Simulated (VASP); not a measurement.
All values below come from optB88-vdW, VASP's PBE PAW potentials (set 64) (plane waves; VASP 6.6.1).

VASP input:

File POSCAR:
```
PtTe2
1.0
  2.0638860124  -3.5747550375   0.0000000000
  2.0638860124   3.5747550375   0.0000000000
  0.0000000000   0.0000000000   5.4351632565
Te Pt
2 1
direct
  0.3333330000   0.6666670000   0.2575700012
  0.6666670000   0.3333330000   0.7424299988
  0.0000000000   0.0000000000   0.0000000000
```

**KPOINTS**
```
Automatic mesh
0
Gamma
9 9 6
0 0 0
```

INCAR:
```
AGGAC = 0.0
ALGO = Normal
EDIFF = 1E-7
EDIFFG = -0.01
ENCUT = 520
GGA = BO
IBRION = 2
ISIF = 4
ISMEAR = 1
LASPH = .TRUE.
LCHARG = .FALSE.
LMAXMIX = 6
LREAL = .FALSE.
LUSE_VDW = .TRUE.
LWAVE = .FALSE.
NELM = 100
NSW = 30
PARAM1 = 0.1833333333
PARAM2 = 0.22
PREC = Accurate
SIGMA = 0.1
SYSTEM = PtTe2
```

POTCAR, in this order: Te Pt (PBE.64 set). Program: vasp_std.

What VASP printed:

OSZICAR:
```
       N       E                     dE             d eps       ncg     rms          rms(c)
DAV:   1     0.113074268957E+03    0.11307E+03   -0.92941E+03  1876   0.124E+03
DAV:   2    -0.270255236254E+01   -0.11578E+03   -0.11333E+03  2350   0.210E+02
DAV:   3    -0.732285984005E+01   -0.46203E+01   -0.45744E+01  2294   0.450E+01
DAV:   4    -0.738954177605E+01   -0.66682E-01   -0.66665E-01  2571   0.580E+00
DAV:   5    -0.739020750306E+01   -0.66573E-03   -0.66572E-03  2392   0.485E-01    0.112E+01
DAV:   6    -0.718503107251E+01    0.20518E+00   -0.24488E+00  1888   0.143E+01    0.776E+00
DAV:   7    -0.706380363135E+01    0.12123E+00   -0.61389E-01  1895   0.797E+00    0.347E+00
DAV:   8    -0.704676825736E+01    0.17035E-01   -0.63908E-02  2035   0.207E+00    0.992E-01
DAV:   9    -0.704470948097E+01    0.20588E-02   -0.96245E-03  2000   0.944E-01    0.423E-01
DAV:  10    -0.704487050479E+01   -0.16102E-03   -0.15627E-03  2112   0.283E-01    0.747E-02
DAV:  11    -0.704485061356E+01    0.19891E-04   -0.15302E-04  2287   0.103E-01    0.638E-02
DAV:  12    -0.704484867768E+01    0.19359E-05   -0.15061E-05  2140   0.291E-02    0.319E-02
DAV:  13    -0.704484744586E+01    0.12318E-05   -0.51039E-06  2007   0.171E-02    0.496E-03
DAV:  14    -0.704484717034E+01    0.27552E-06   -0.11538E-06  2287   0.904E-03    0.272E-03
DAV:  15    -0.704484717952E+01   -0.91793E-08   -0.68812E-08  1168   0.207E-03
   1 F= -.70448472E+01 E0= -.70446497E+01  d E =-.704485E+01
       N       E                     dE             d eps       ncg     rms          rms(c)
DAV:   1    -0.704921218036E+01   -0.43650E-02   -0.17985E-01  1860   0.253E+00    0.281E-01
DAV:   2    -0.704949763598E+01   -0.28546E-03   -0.50794E-03  2175   0.456E-01    0.105E-01
DAV:   3    -0.704945473040E+01    0.42906E-04   -0.10294E-04  2525   0.770E-02    0.738E-02
DAV:   4    -0.704944488765E+01    0.98428E-05   -0.65707E-05  2161   0.646E-02    0.205E-02
DAV:   5    -0.704944433438E+01    0.55326E-06   -0.13771E-05  2133   0.340E-02    0.125E-02
DAV:   6    -0.704944462179E+01   -0.28740E-06   -0.18905E-06  2014   0.104E-02    0.305E-03
DAV:   7    -0.704944474346E+01   -0.12167E-06   -0.15560E-07  1460   0.291E-03    0.139E-03
DAV:   8    -0.704944472091E+01    0.22544E-07   -0.16261E-08   979   0.113E-03
   2 F= -.70494447E+01 E0= -.70492421E+01  d E =-.459754E-02
       N       E                     dE             d eps       ncg     rms          rms(c)
DAV:   1    -0.705171184085E+01   -0.22671E-02   -0.30669E-01  1860   0.330E+00    0.375E-01
DAV:   2    -0.705218286247E+01   -0.47102E-03   -0.86037E-03  2161   0.595E-01    0.138E-01
DAV:   3    -0.705210846776E+01    0.74395E-04   -0.17467E-04  2556   0.992E-02    0.956E-02
DAV:   4    -0.705208867783E+01    0.19790E-04   -0.11527E-04  2140   0.819E-02    0.252E-02
DAV:   5    -0.705208870080E+01   -0.22970E-07   -0.19706E-05  2091   0.394E-02    0.151E-02
DAV:   6    -0.705208899634E+01   -0.29555E-06   -0.26002E-06  2028   0.129E-02    0.374E-03
DAV:   7    -0.705208919246E+01   -0.19612E-06   -0.29630E-07  1887   0.378E-03    0.136E-03
DAV:   8    -0.705208916949E+01    0.22973E-07   -0.20524E-08   986   0.125E-03
   3 F= -.70520892E+01 E0= -.70518337E+01  d E =-.724199E-02
       N       E                     dE             d eps       ncg     rms          rms(c)
DAV:   1    -0.705214604072E+01   -0.56848E-04   -0.10673E-02  1860   0.614E-01    0.713E-02
DAV:   2    -0.705216246044E+01   -0.16420E-04   -0.29703E-04  2119   0.111E-01    0.258E-02
DAV:   3    -0.705216041170E+01    0.20487E-05   -0.62180E-06  2577   0.186E-02    0.177E-02
DAV:   4    -0.705216053393E+01   -0.12223E-06   -0.40961E-06  2119   0.149E-02    0.464E-03
DAV:   5    -0.705216064754E+01   -0.11362E-06   -0.59792E-07  1986   0.644E-03    0.239E-03
DAV:   6    -0.705216070472E+01   -0.57181E-07   -0.65844E-08  1021   0.235E-03
   4 F= -.70521607E+01 E0= -.70518885E+01  d E =-.731353E-02
       N       E                     dE             d eps       ncg     rms          rms(c)
DAV:   1    -0.705333145786E+01   -0.11708E-02   -0.53692E-02  1916   0.164E+00    0.213E-01
DAV:   2    -0.705269909920E+01    0.63236E-03   -0.21205E-03  1993   0.359E-01    0.109E-01
DAV:   3    -0.705256905768E+01    0.13004E-03   -0.29158E-04  2182   0.152E-01    0.515E-02
DAV:   4    -0.705252664860E+01    0.42409E-04   -0.12888E-04  2098   0.854E-02    0.406E-02
DAV:   5    -0.705252407262E+01    0.25760E-05   -0.17135E-05  2091   0.358E-02    0.617E-03
DAV:   6    -0.705252437305E+01   -0.30043E-06   -0.12600E-06  2247   0.784E-03    0.326E-03
DAV:   7    -0.705252441857E+01   -0.45517E-07   -0.54023E-08  1035   0.196E-03
   5 F= -.70525244E+01 E0= -.70522401E+01  d E =-.363714E-03
       N       E                     dE             d eps       ncg     rms          rms(c)
DAV:   1    -0.705298443921E+01   -0.46007E-03   -0.25072E-02  1916   0.112E+00    0.145E-01
DAV:   2    -0.705268943979E+01    0.29500E-03   -0.98861E-04  2000   0.245E-01    0.746E-02
DAV:   3    -0.705262895461E+01    0.60485E-04   -0.13579E-04  2196   0.104E-01    0.352E-02
DAV:   4    -0.705260929056E+01    0.19664E-04   -0.59991E-05  2098   0.583E-02    0.277E-02
DAV:   5    -0.705260813741E+01    0.11531E-05   -0.79670E-06  2098   0.244E-02    0.418E-03
DAV:   6    -0.705260829020E+01   -0.15279E-06   -0.58521E-07  2190   0.534E-03    0.223E-03
DAV:   7    -0.705260831595E+01   -0.25750E-07   -0.25595E-08  1007   0.136E-03
   6 F= -.70526083E+01 E0= -.70523150E+01  d E =-.447611E-03
```

OUTCAR:
```
------------------------ aborting loop because EDIFF is reached ----------------------------------------
  FORCE on cell =-STRESS in cart. coord.  units (eV):
  Direction    XX          YY          ZZ          XY          YZ          ZX
  --------------------------------------------------------------------------------------
  Total       -0.7226239     -0.7226237     -0.7148965      0.0000000     -0.0000000      0.0000000
  in kB      -14.4360472    -14.4360446    -14.2816758      0.0000000     -0.0000000      0.0000000
  external PRESSURE =     -14.3845892 kB  Pullay stress =       0.0000000 kB
  volume of cell :       80.20
      direct lattice vectors                 reciprocal lattice vectors
     2.053683478 -3.557083800 -0.000000000     0.243464977 -0.140564583  0.000000000
     2.053683478  3.557083800  0.000000000     0.243464977  0.140564583 -0.000000000
     0.000000000  0.000000000  5.489300201    -0.000000000 -0.000000000  0.182172584
  FREE ENERGIE OF THE ION-ELECTRON SYSTEM (eV)
  ---------------------------------------------------
  free  energy   TOTEN  =        -7.0526083160 eV

  energy  without entropy=       -7.0517283201  energy(sigma->0) =       -7.05231498

 reached required accuracy - stopping structural energy minimisation
```
(Selected blocks of OUTCAR.)

### CONTCAR
```
PtTe2
   1.00000000000000
     2.0536834779150213   -3.5570837997574696   -0.0000000000000000
     2.0536834779150213    3.5570837997574696    0.0000000000000000
     0.0000000000000000    0.0000000000000001    5.4893002005980689
  Te              Pt
     2     1
Direct
     0.3333330000000032    0.6666669999999968    0.2523182770174079
     0.6666669999999968    0.3333330000000032    0.7476817229825919
     0.0000000000000000    0.0000000000000000    0.0000000000000000
```

The compound is PtTe2 in the 1T layered structure. This cell is one point of a volume scan, at 1.03 of the reference volume. Symmetry was kept, so distortions that lower it aren't found.
